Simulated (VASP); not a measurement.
VASP input:

### INCAR
```
# general
SYSTEM         =  Mg2Sn
PREC           =  Accurate
ENCUT          =  300
LREAL          =  .False.
LASPH          =  .True.

# electronic loop
EDIFF          =  1E-6
NELM           =  100
ALGO           =  Normal
LMAXMIX        =  4

# smearing
ISMEAR         =  0
SIGMA          =  0.272

# functional
GGA            =  PE
GGA_COMPAT     =  .False.

# spin
MAGMOM         =  9*0.0
LSORBIT        =  .True.
LNONCOLLINEAR  =  .True.

# ions
ISIF           =  2

# output
LWAVE          =  .False.
LCHARG         =  .False.
LORBIT         =  11
```

**KPOINTS**
```
kpoints
0
Gamma
 6 6 6
```

File POSCAR:
```
Mg2Sn
1
    0.0000000000     3.3287770000     3.3287770000
    3.3287770000     0.0000000000     3.3287770000
    3.3287770000     3.3287770000     0.0000000000
Mg Sn
2 1
Direct
  0.2500000000   0.2500000000   0.2500000000
  0.7500000000   0.7500000000   0.7500000000
  0.0000000000   0.0000000000   0.0000000000
```

POTCAR, in this order: Mg Sn_d (PBE.64 set). Program: vasp_ncl.

Problem. Write an equivalent input for the unnamed code.

Solution. One equivalent input (not run):
Unnamed-code input:
```yaml
crystal:
  lattice:
    - [0.0000000, 3.3287770, 3.3287770]
    - [3.3287770, 0.0000000, 3.3287770]
    - [3.3287770, 3.3287770, 0.0000000]
  atoms:
    - { symbol: Mg, position: [0.2500000, 0.2500000, 0.2500000] }
    - { symbol: Mg, position: [0.7500000, 0.7500000, 0.7500000] }
    - { symbol: Sn, position: [0.0000000, 0.0000000, 0.0000000] }
kpoints:
  mp_grid: { grid: [6, 6, 6] }
hamiltonian:
  xc: pbe
  pseudopotentials: { kind: paw }
magnetization: { noncollinear: true, spin_orbit: true }
scf:
  occupations: { method: gaussian, width: 0.272 }
  max_iter: 100
output: { forces: true, stress: true, eigenvalues: true }
```
Limits of the translation: each code has its own PAW files, so the cut-off isn't converted (ENCUT is set for VASP's; basis.ecutwfc is left out, and the unnamed code then takes the one that its files recommend); the unnamed code stops its SCF on the density residual and VASP on the energy change (EDIFF).

The structure comes from a computed database's Mg2Sn entry; how it stands against other phases isn't given here. The cell was not relaxed at this level. The run is one of a series of settings (GGA_COMPAT = .FALSE., LNONCOLLINEAR = .TRUE., LSORBIT = .TRUE., MAGMOM = 0.0 0.0 0.0 0.0 0.0 0.0 0.0 0.0 0.0, program vasp_ncl against the base run), some of them coarse on purpose.
